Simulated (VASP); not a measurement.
# PbO2: structure and properties in VASP

What structure does PbO2 take at this level, and what are its properties? The steps: relaxing cell and atoms (PBE + D4), second relaxation, single point with fields (PBE + D4), band structure (PBE + D4), density of states (PBE + D4), bands along the symmetry lines (r2SCAN), vibrations at Γ (PBE + D4), volume scan with PBE + D4, fit for PBE + D4 and band structure (PBE + D4), changed input. The start is a computed cell from the Materials Project.

Program: VASP 6.6.1. Level of theory: PBE with D4; plane waves and PAW (Pb_d, O), in the first sound run; inputs show where later runs differ. Results are calculated unless marked as measured.

## 1. The structure

Before any relaxation, the start is as follows. Symmetry: P4_2/mnm, No. 136, tetragonal system. Conventional cell: a = 4.995 Å, b = 4.995 Å, c = 3.409 Å, α = 90.00°, β = 90.00°, γ = 90.00°. Pb has 6 O at 2.17 to 2.18 Å nearest. Nearest to O lie 3 Pb at 2.17 to 2.18 Å. Farther neighbours and most contacts between anions are not listed.

Coordinates:

```cif
data_structure
_symmetry_space_group_name_H-M 'P 1'
_symmetry_Int_Tables_number 1
_cell_length_a 4.9950
_cell_length_b 4.9950
_cell_length_c 3.4090
_cell_angle_alpha 90.000
_cell_angle_beta 90.000
_cell_angle_gamma 90.000
_cell_volume 85.05
loop_
_atom_site_label
_atom_site_type_symbol
_atom_site_fract_x
_atom_site_fract_y
_atom_site_fract_z
_atom_site_occupancy
Pb1 Pb 0.50000 0.50000 0.50000 1
Pb2 Pb 0.00000 0.00000 0.00000 1
O3 O 0.69257 0.69257 0.00000 1
O4 O 0.80743 0.19257 0.50000 1
O5 O 0.19257 0.80743 0.50000 1
O6 O 0.30743 0.30743 0.00000 1
```

## 2. Relaxing cell and atoms (PBE + D4)

Properties are meant for the cell that this level of theory prefers, so cell and atoms are relaxed first (ISIF = 3) until forces and stress are small; EDIFFG sets the threshold. PBE, the usual starting point, adds the gradient of the density. A dispersion term adds the long-range attraction that semilocal functionals lack. D4 lets the coefficients depend on atomic charges too.

INCAR

```
SYSTEM = PbO2
PREC = Accurate
ENCUT = 520
EDIFF = 1E-06
NELM = 100
ISMEAR = 0
SIGMA = 0.05
LREAL = .FALSE.
ALGO = Normal
GGA = PE
IVDW = 13
NBANDS = 32
LORBIT = 11
LWAVE = .FALSE.
LCHARG = .FALSE.
KPAR = 2
IBRION = 2
NSW = 60
ISIF = 3
EDIFFG = -0.01
```

POSCAR

```
PbO2
1.0
    4.9949598700      0.0000000000      0.0000000000
    0.0000000000      4.9949598700      0.0000000000
    0.0000000000      0.0000000000      3.4090009600
Pb O
2 4
Direct
    0.5000000000      0.5000000000      0.5000000000
    0.0000000000      0.0000000000      0.0000000000
    0.6925710400      0.6925710400      0.0000000000
    0.8074289600      0.1925710400      0.5000000000
    0.1925710400      0.8074289600      0.5000000000
    0.3074289600      0.3074289600      0.0000000000
```

KPOINTS

```
Automatic mesh
0
Gamma
4 4 6
0 0 0
```

The projector-augmented-wave data sets are Pb_d and O (PBE family, release 64).

On the command line:

```
$ mpirun -np 2 vasp_std
```

The program printed:

```text
[banner, memory and clock lines left out]
running    2 mpi-ranks, on    1 nodes
 distrk:  each k-point on    1 cores,    2 groups
 distr:  one band on    1 cores,    1 groups

 POSCAR found type information on POSCAR PbO
 POSCAR found :  2 types and       6 ions
 LDA part: xc-table for (Slater+PW92), standard interpolation
 POSCAR, INCAR and KPOINTS ok, starting setup
 FFT: planning ... GRIDC
 FFT: planning ... GRID_SOFT
 FFT: planning ... GRID
 WAVECAR not read
 entering main loop
       N       E                     dE             d eps       ncg     rms          rms(c)
DAV:   1     0.684216343814E+03    0.68422E+03   -0.26314E+04  1544   0.198E+03
DAV:   2     0.522549097887E+02   -0.63196E+03   -0.60593E+03  1720   0.539E+02
DAV:   3    -0.343633766198E+02   -0.86618E+02   -0.85213E+02  2048   0.220E+02
DAV:   4    -0.374263355292E+02   -0.30630E+01   -0.30566E+01  1776   0.461E+01
DAV:   5    -0.375595798038E+02   -0.13324E+00   -0.13320E+00  2208   0.906E+00    0.141E+01
DAV:   6    -0.317976896458E+02    0.57619E+01   -0.23685E+01  2368   0.557E+01    0.452E+00
DAV:   7    -0.318258598288E+02   -0.28170E-01   -0.17479E+00  1736   0.102E+01    0.277E+00
DAV:   8    -0.318220311488E+02    0.38287E-02   -0.46157E-01  2440   0.675E+00    0.122E+00
DAV:   9    -0.317913092481E+02    0.30722E-01   -0.11619E-01  2488   0.435E+00    0.130E-01
DAV:  10    -0.317929849106E+02   -0.16757E-02   -0.10749E-02  1816   0.585E-01    0.111E-01
DAV:  11    -0.317929667899E+02    0.18121E-04   -0.31207E-04  2312   0.165E-01    0.437E-02
DAV:  12    -0.317929544925E+02    0.12297E-04   -0.48655E-05  2344   0.553E-02    0.170E-02
DAV:  13    -0.317929492494E+02    0.52431E-05   -0.24944E-05  1960   0.588E-02    0.508E-03
DAV:  14    -0.317929500432E+02   -0.79383E-06   -0.30683E-06  1616   0.172E-02
   1 F= -.33344965E+02 E0= -.33344945E+02  d E =-.333450E+02
 curvature:   0.00 expect dE= 0.000E+00 dE for cont linesearch  0.000E+00
 trial: gam= 0.00000 g(F)=  0.622E-03 g(S)=  0.671E-01 ort = 0.000E+00 (trialstep = 0.100E+01)
 search vector abs. value=  0.677E-01
 bond charge predicted
       N       E                     dE             d eps       ncg     rms          rms(c)
DAV:   1    -0.324631290784E+02   -0.67018E+00   -0.21491E+01  1952   0.719E+01    0.492E+00
DAV:   2    -0.319464492048E+02    0.51668E+00   -0.15137E+00  1976   0.154E+01    0.157E+00
DAV:   3    -0.318588498373E+02    0.87599E-01   -0.22030E-01  2048   0.108E+01    0.391E-01
DAV:   4    -0.318549496619E+02    0.39002E-02   -0.38372E-02  2456   0.296E+00    0.115E-01
DAV:   5    -0.318550776757E+02   -0.12801E-03   -0.46887E-03  2000   0.669E-01    0.514E-02
DAV:   6    -0.318549863498E+02    0.91326E-04   -0.38251E-04  2104   0.440E-01    0.155E-02
DAV:   7    -0.318549841811E+02    0.21686E-05   -0.80267E-05  2232   0.748E-02    0.304E-03
DAV:   8    -0.318549843944E+02   -0.21322E-06   -0.16345E-06  1464   0.112E-02
   2 F= -.33349694E+02 E0= -.33349663E+02  d E =-.472921E-02
[...]
3 F= -.33362588E+02 E0= -.33362563E+02  d E =-.176238E-01
[...]
4 F= -.33362581E+02 E0= -.33362556E+02  d E =-.176165E-01
 curvature:  -0.29 expect dE=-0.424E-04 dE for cont linesearch -0.427E-05
 ZBRENT: accuracy reached
 trial: gam= 0.01701 g(F)=  0.892E-04 g(S)=  0.588E-04 ort =-0.100E-02 (trialstep = 0.909E+00)
 search vector abs. value=  0.133E-03
 bond charge predicted
       N       E                     dE             d eps       ncg     rms          rms(c)
DAV:   1    -0.318421640253E+02   -0.78694E-04   -0.20721E-02  1568   0.984E-01    0.582E-02
DAV:   2    -0.318421540721E+02    0.99532E-05   -0.52454E-04  2384   0.215E-01    0.344E-02
DAV:   3    -0.318421283113E+02    0.25761E-04   -0.23241E-05  2296   0.595E-02    0.771E-03
DAV:   4    -0.318421273900E+02    0.92124E-06   -0.42653E-06  1776   0.194E-02
   5 F= -.33362669E+02 E0= -.33362643E+02  d E =-.877919E-04
 trial-energy change:   -0.000088  1 .order   -0.000089   -0.000119   -0.000059
 step:   1.8081(harm=  1.8081)  dis= 0.00127  next Energy=   -33.362699 (dE=-0.118E-03)
 reached required accuracy - stopping structural energy minimisation
```

The job ended after 47 s (2 MPI ranks of Intel Xeon 6975P-C (Granite Rapids), shared host; peak memory 0.46 GiB; 93 s of CPU time).

Lines that name or quote the potential files are left out of all logs, and their timing lines are given in words.

From OUTCAR (step 2):

```text
ion  position               nearest neighbor table
   1  0.500  0.500  0.500-   4 2.17   5 2.17   3 2.18   6 2.18   3 2.18   6 2.18   2 3.92   2 3.92
                             2 3.92   2 3.92   2 3.92   2 3.92   2 3.92   2 3.92
   2  0.000  0.000  0.000-   3 2.17   6 2.17   5 2.18   4 2.18   4 2.18   5 2.18   1 3.92   1 3.92
                             1 3.92   1 3.92   1 3.92   1 3.92   1 3.92   1 3.92
   3  0.693  0.693  0.000-   2 2.17   1 2.18   1 2.18
   4  0.807  0.193  0.500-   1 2.17   2 2.18   2 2.18
   5  0.193  0.807  0.500-   1 2.17   2 2.18   2 2.18
   6  0.307  0.307  0.000-   2 2.17   1 2.18   1 2.18

  LATTYP: Found a simple tetragonal cell.
 ALAT       =     4.9949598700
 C/A-ratio  =     0.6824881578

 Subroutine GETGRP returns: Found 16 space group operations
 (whereof  8 operations were pure point group operations)

The static configuration has the point symmetry D_2h.
 The point group associated with its full space group is D_4h.

 Found     24 irreducible k-points:

   k-points           NKPTS =     24   k-points in BZ     NKDIM =     24   number of bands    NBANDS=     32

   dimension x,y,z NGX =    40 NGY =   40 NGZ =   28
   dimension x,y,z NGXF=    80 NGYF=   80 NGZF=   56

   ENCUT  =  520.0 eV  38.22 Ry    6.18 a.u.   9.29  9.29  6.34*2*pi/ulx,y,z

   NELECT =      52.0000    total number of electrons

 k-points in reciprocal lattice and weights: Automatic mesh
   0.00000000  0.00000000  0.00000000       0.010
   0.25000000  0.00000000  0.00000000       0.042
   0.50000000  0.00000000  0.00000000       0.021
   0.25000000  0.25000000  0.00000000       0.042
   0.50000000  0.25000000  0.00000000       0.042
   0.50000000  0.50000000  0.00000000       0.010
   0.00000000  0.00000000  0.16666667       0.021
   0.25000000  0.00000000  0.16666667       0.083
   0.50000000  0.00000000  0.16666667       0.042
[...]
0.50000000  0.25000000  0.50000000       0.042
   0.50000000  0.50000000  0.50000000       0.010

 average (electrostatic) potential at core
       1 -91.6209       2 -91.6209       3 -69.8742       4 -69.8742       5 -69.8742
       6 -69.8742

 E-fermi :   3.9938

 k-point     1 :       0.0000    0.0000    0.0000
  band No.  band energies     occupation
    ...
     22       3.2386      2.00000
     23       3.3342      2.00000
     24       3.3342      2.00000
     25       3.4160      2.00000
     26       3.4160      2.00000
     27       4.0729      0.02524
     28       7.9967      0.00000
     29       9.7525      0.00000
     30       9.7525      0.00000
     31      13.5899      0.00000
    ...

 k-point     2 :       0.2500    0.0000    0.0000
  band No.  band energies     occupation
    ...
     22       3.0716      2.00000
     23       3.3103      2.00000
     24       3.3227      2.00000
     25       3.4775      2.00000
     26       3.8595      1.99985
     27       4.4549      0.00000
     28       7.5231      0.00000
     29       9.9964      0.00000
     30      10.0580      0.00000
     31      13.4925      0.00000
    ...

 k-point     3 :       0.5000    0.0000    0.0000
  band No.  band energies     occupation
    ...
     22       2.6805      2.00000
     23       3.3029      2.00000
     24       3.3029      2.00000
     25       3.6199      2.00000
     26       3.6199      2.00000
     27       6.2122      0.00000
     28       6.2122      0.00000
     29      10.3532      0.00000
     30      10.3532      0.00000
     31      13.5864      0.00000
    ...

  DFT-D4 for vdW energy calculation

  Edisp (eV):   -1.52054

  Total      -0.05197    -0.05197     0.00239     0.00000     0.00000     0.00000
  in kB      -0.95855    -0.95855     0.04409     0.00000     0.00000     0.00000
  external pressure =       -0.62 kB  Pullay stress =        0.00 kB

  energy-cutoff  :      520.00
  volume of cell :       86.87
      direct lattice vectors                 reciprocal lattice vectors
     5.023385070  0.000000000  0.000000000     0.199068952 -0.000000000  0.000000000
     0.000000000  5.023385070  0.000000000    -0.000000000  0.199068952  0.000000000
     0.000000000  0.000000000  3.442678564     0.000000000  0.000000000  0.290471498

 POSITION                                       TOTAL-FORCE (eV/Angst)
 -----------------------------------------------------------------------------------
      2.51169      2.51169      1.72134         0.000000     -0.000000      0.000000
      0.00000      0.00000      0.00000        -0.000000     -0.000000      0.000000
      3.47948      3.47948      0.00000        -0.006330     -0.006330      0.000000
      4.05560      0.96779      1.72134         0.006330     -0.006330      0.000000
      0.96779      4.05560      1.72134        -0.006330      0.006330     -0.000000
      1.54390      1.54390      0.00000         0.006330      0.006330     -0.000000
 -----------------------------------------------------------------------------------
    total drift:                                0.000000     -0.000000     -0.000000

  FREE ENERGIE OF THE ION-ELECTRON SYSTEM (eV)
  ---------------------------------------------------
  free  energy   TOTEN  =       -33.3626687767 eV

  energy  without entropy=      -33.3626182202  energy(sigma->0) =      -33.36264350

 reached required accuracy - stopping structural energy minimisation

 total charge
# of ion       s       p       d       tot
------------------------------------------
    1        1.045   0.753  10.019  11.817
    2        1.045   0.753  10.019  11.817
    3        1.580   3.378   0.000   4.958
    4        1.580   3.378   0.000   4.958
    5        1.580   3.378   0.000   4.958
    6        1.580   3.378   0.000   4.958
--------------------------------------------------
tot          8.410  15.018  20.039  43.467

[... 3 further parts left out ...]
```

CONTCAR:

```
PbO2
   1.00000000000000
     5.0233850700934628    0.0000000000000000    0.0000000000000000
     0.0000000000000000    5.0233850700934628    0.0000000000000000
     0.0000000000000000    0.0000000000000000    3.4426785639680633
  Pb              O
     2     4
Direct
     0.5000000000000000    0.5000000000000000    0.5000000000000000
     0.0000000000000000    0.0000000000000000    0.0000000000000000
     0.6926567864237884    0.6926567864237884    0.0000000000000000
     0.8073432135762116    0.1926567864237882    0.5000000000000000
     0.1926567864237882    0.8073432135762116    0.5000000000000000
     0.3073432135762117    0.3073432135762117    0.0000000000000000
```

This mesh shows a gap, but another run on the same cell finds none, so it misses the points where the bands meet. The run keeps the 16 symmetry operations of its start, so it cannot find a distortion of lower symmetry.

Relaxation path:

```csv
step,energy less that of the first step (eV),largest force (eV/Å),pressure (GPa),volume (Å³)
1,0.0000,0.0568,3.06,85.05
2,-0.0047,0.0775,-2.42,88.43
3,-0.0176,0.0202,0.00,86.84
4,-0.0176,0.0215,-0.05,86.88
5,-0.0177,0.0090,-0.06,86.87
```

```
conventional cell, symmetrised  before  after  change
                         a (Å)   4.995  5.023  +0.6 %
                         b (Å)   4.995  5.023  +0.6 %
                         c (Å)   3.409  3.443  +1.0 %
              volume (Å³/atom)   14.18  14.48  +2.1 %
```

The relaxed structure:

```xyz
6
Lattice="5.0234 0.0000 0.0000 0.0000 5.0234 0.0000 0.0000 0.0000 3.4427" Properties=species:S:1:pos:R:3 pbc="T T T"
Pb    2.5117    2.5117    1.7213
Pb    0.0000    0.0000    0.0000
O     3.4795    3.4795    0.0000
O     4.0556    0.9678    1.7213
O     0.9678    4.0556    1.7213
O     1.5439    1.5439    0.0000
```

Numbers from this step:

- electrons: 52
- bands: 32
- irreducible k-points: 24
- symmetry operations: 16
- free energy (TOTEN): -33.36 eV
- Fermi energy: 3.994 eV
- pressure: -0.06243 GPa
- SCF cycles over all ionic steps: 39

It ends with a largest force of 0.009 eV/Å and a pressure of -0.06 GPa.

## 3. Second relaxation

A relaxation keeps the plane waves of the cell it began with, so it is repeated from the new cell, on a basis made for it.

INCAR is that of step 2.

POSCAR

```
PbO2
1.0
    5.0233850701      0.0000000000      0.0000000000
    0.0000000000      5.0233850701      0.0000000000
    0.0000000000      0.0000000000      3.4426785640
Pb O
2 4
Direct
    0.5000000000      0.5000000000      0.5000000000
    0.0000000000      0.0000000000      0.0000000000
    0.6926567864      0.6926567864      0.0000000000
    0.8073432136      0.1926567864      0.5000000000
    0.1926567864      0.8073432136      0.5000000000
    0.3073432136      0.3073432136      0.0000000000
```

KPOINTS is that of step 2.

On the command line:

```
$ mpirun -np 2 vasp_std
```

The program printed:

```text
[... set-up lines as in an earlier step ...]
 entering main loop
       N       E                     dE             d eps       ncg     rms          rms(c)
DAV:   1     0.671523635489E+03    0.67152E+03   -0.26348E+04  1536   0.197E+03
DAV:   2     0.502477942852E+02   -0.62128E+03   -0.59729E+03  1712   0.532E+02
DAV:   3    -0.339986622285E+02   -0.84246E+02   -0.82344E+02  1976   0.215E+02
DAV:   4    -0.373948940103E+02   -0.33962E+01   -0.33853E+01  1864   0.475E+01
DAV:   5    -0.375453036207E+02   -0.15041E+00   -0.15038E+00  2088   0.932E+00    0.140E+01
DAV:   6    -0.318606052693E+02    0.56847E+01   -0.23667E+01  2376   0.546E+01    0.460E+00
DAV:   7    -0.318785545834E+02   -0.17949E-01   -0.17811E+00  1840   0.104E+01    0.277E+00
DAV:   8    -0.318741478995E+02    0.44067E-02   -0.47581E-01  2408   0.651E+00    0.124E+00
DAV:   9    -0.318430561851E+02    0.31092E-01   -0.11816E-01  2488   0.424E+00    0.135E-01
DAV:  10    -0.318448413131E+02   -0.17851E-02   -0.11246E-02  1768   0.611E-01    0.109E-01
DAV:  11    -0.318448218302E+02    0.19483E-04   -0.30783E-04  2384   0.193E-01    0.459E-02
DAV:  12    -0.318448042980E+02    0.17532E-04   -0.64541E-05  2080   0.531E-02    0.135E-02
DAV:  13    -0.318448031413E+02    0.11567E-05   -0.73306E-06  1960   0.265E-02    0.255E-03
DAV:  14    -0.318448028429E+02    0.29840E-06   -0.90578E-07  1168   0.163E-02
   1 F= -.33365344E+02 E0= -.33365319E+02  d E =-.333653E+02
 curvature:   0.00 expect dE= 0.000E+00 dE for cont linesearch  0.000E+00
 trial: gam= 0.00000 g(F)=  0.166E-04 g(S)=  0.382E-04 ort = 0.000E+00 (trialstep = 0.100E+01)
 search vector abs. value=  0.548E-04
 reached required accuracy - stopping structural energy minimisation
```

Wall time 17 s (2 MPI ranks); peak memory 0.43 GiB; 32 s of CPU time.

Parts of OUTCAR (step 3):

```text
  LATTYP: Found a simple tetragonal cell.
 ALAT       =     5.0233850701
 C/A-ratio  =     0.6853304129

 Found     24 irreducible k-points:

   ENCUT  =  520.0 eV  38.22 Ry    6.18 a.u.   9.34  9.34  6.40*2*pi/ulx,y,z

   NELECT =      52.0000    total number of electrons

 E-fermi :   3.9936

 k-point     1 :       0.0000    0.0000    0.0000
  band No.  band energies     occupation
    ...
     22       3.2384      2.00000
     23       3.3340      2.00000
     24       3.3340      2.00000
     25       3.4157      2.00000
     26       3.4157      2.00000
     27       4.0727      0.02525
     28       7.9964      0.00000
     29       9.7523      0.00000
     30       9.7523      0.00000
     31      13.5895      0.00000
    ...

 k-point     2 :       0.2500    0.0000    0.0000
  band No.  band energies     occupation
    ...
     22       3.0714      2.00000
     23       3.3100      2.00000
     24       3.3224      2.00000
     25       3.4773      2.00000
     26       3.8593      1.99985
     27       4.4547      0.00000
     28       7.5228      0.00000
     29       9.9962      0.00000
     30      10.0578      0.00000
     31      13.4921      0.00000
    ...

  DFT-D4 for vdW energy calculation

  Edisp (eV):   -1.52054

  Total      -0.04866    -0.04866     0.00347     0.00000     0.00000     0.00000
  in kB      -0.89743    -0.89743     0.06408     0.00000     0.00000     0.00000
  external pressure =       -0.58 kB  Pullay stress =        0.00 kB

  energy-cutoff  :      520.00
  volume of cell :       86.87
      direct lattice vectors                 reciprocal lattice vectors
     5.023385070  0.000000000  0.000000000     0.199068952  0.000000000  0.000000000
     0.000000000  5.023385070  0.000000000     0.000000000  0.199068952  0.000000000
     0.000000000  0.000000000  3.442678564     0.000000000  0.000000000  0.290471498

 POSITION                                       TOTAL-FORCE (eV/Angst)
 -----------------------------------------------------------------------------------
      2.51169      2.51169      1.72134        -0.000000      0.000000      0.000000
      0.00000      0.00000      0.00000        -0.000000      0.000000      0.000000
      3.47948      3.47948      0.00000        -0.006566     -0.006566      0.000000
      4.05560      0.96779      1.72134         0.006566     -0.006566      0.000000
      0.96779      4.05560      1.72134        -0.006566      0.006566      0.000000
      1.54390      1.54390      0.00000         0.006566      0.006566     -0.000000
 -----------------------------------------------------------------------------------
    total drift:                                0.000000     -0.000000      0.000000

  FREE ENERGIE OF THE ION-ELECTRON SYSTEM (eV)
  ---------------------------------------------------
  free  energy   TOTEN  =       -33.3653442296 eV

  energy  without entropy=      -33.3652936560  energy(sigma->0) =      -33.36531894

 total charge
# of ion       s       p       d       tot
------------------------------------------
    1        1.045   0.753  10.019  11.817
    2        1.045   0.753  10.019  11.817
    3        1.580   3.378   0.000   4.958
    4        1.580   3.378   0.000   4.958
    5        1.580   3.378   0.000   4.958
    6        1.580   3.378   0.000   4.958
--------------------------------------------------
tot          8.408  15.018  20.039  43.465

[... 6 parts as in an earlier step ...]

[... 6 further parts left out ...]
```

Little changed from the start: no atom moved by 0.005 Å and no cell edge by 0.1 %.

This step gave:

```
free energy (TOTEN)             : -33.37 eV
pressure                        : -0.05769 GPa
SCF cycles over all ionic steps : 14
```

It ends with a largest force of 0.009 eV/Å and a pressure of -0.06 GPa. The volume moved by under 0.01 %: the run met its threshold at the first step.

(Continued in part 2 of 6.)

[Lines on the potential files, build, host, timing and source positions are cut from VASP's logs without a mark.]

[Logs are printed without paths, hosts, clocks, repeated set-up lines and the standing remarks that a program may print on its own settings, such as how far it seeks lower states.]

[Hosts, paths, dates, database ids (printed as entryN), source tags and the programs' standing remarks are cut or masked in the printed files.]

[A measured line is paired with the nearest computed mode of its activity, which favours agreement.]

[In band tables of VASP the shares of atoms and orbitals are scaled to a sum of 1 inside the atoms' spheres.]
